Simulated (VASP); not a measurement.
Set up this calculation in VASP 6.6.1, as the native input.

| Item | Value |
| --- | --- |
| Task | single point |
| Functional | PBE |
| Potentials or basis | VASP PAW PBE potentials, release 64 (Mo_sv, Ru_pv) |
| Cutoff | 520 eV |
| k mesh | 3 × 3 × 3 |
| Occupations | methfessel-paxton, width 0.15 eV |
| Spin | no spin polarisation |
| Dipole correction | no |
| Further INCAR settings | ALGO = Normal; EDIFF = 1e-06; NBANDS = 66 |

The structure of Mo3Ru (a cell with a defect) lies in POSCAR:

```
Mo3Ru
1.0
    4.8966940000      0.0000070000     -0.0010330000
    0.0000070000      4.8982760000     -0.0010270000
   -0.0010330000     -0.0010270000      4.8989890000
Mo Ru
6 2
Direct
    0.2358147192     -0.0014392940      0.4864573320
    0.5560614196      0.8065797899     -0.0094260736
    0.7283176560      1.0139734574      0.4741473604
    0.4827810398      0.2832940840      0.0019397177
    0.0554732037      0.4646654395      0.7662694314
   -0.0113689835      0.0170661327      0.0229293805
    0.9952846568      0.4829389340      0.2718177378
    0.5216217089      0.5059543026      0.4941275537
```

The cell was built by a generator and needn't be a form met in nature.

These files were run (other wordings do the same):

INCAR

```
ALGO     = Normal         # electronic algorithm
EDIFF    = 1E-6           # SCF threshold, eV
ENCUT    = 520            # plane-wave cutoff, eV
GGA      = PE             # functional
ISIF     = 2              # what is computed and relaxed
ISMEAR   = 1              # smearing method
LASPH    = T              # aspherical terms in the spheres
LCHARG   = F              # write CHGCAR
LREAL    = F              # projectors in reciprocal space
LWAVE    = F              # write WAVECAR
NBANDS   = 66             # bands
NELM     = 80             # most SCF steps
PREC     = Accurate       # precision mode
SIGMA    = 0.15           # smearing width, eV
```

KPOINTS

```
k-points
0
Gamma
  3 3 3
```

Potentials or basis: VASP PAW PBE potentials, release 64 (Mo_sv, Ru_pv).

The run is started by

```bash
$ cat potpaw_PBE.64/Mo_sv/POTCAR potpaw_PBE.64/Ru_pv/POTCAR > POTCAR
$ mpirun -np 1 vasp_std > vasp.out
```

It gave:

| Property | Result |
| --- | --- |
| Pressure | 23.2 GPa |
| Largest force | 4.360 eV/Å |
| Band gap on the k mesh | none (metal or under the smearing width) |

Caveat: the k mesh is coarse (spacing up to 0.43 Å⁻¹), so the values aren't converged; so large a pressure means that the cell lies far from this level's equilibrium, or that cutoff or potentials fall short.

Run time: 58 s on 1 thread of AMD EPYC 9R45 96-Core Processor (Zen 5), on a shared host, peak memory 0.21 GiB.
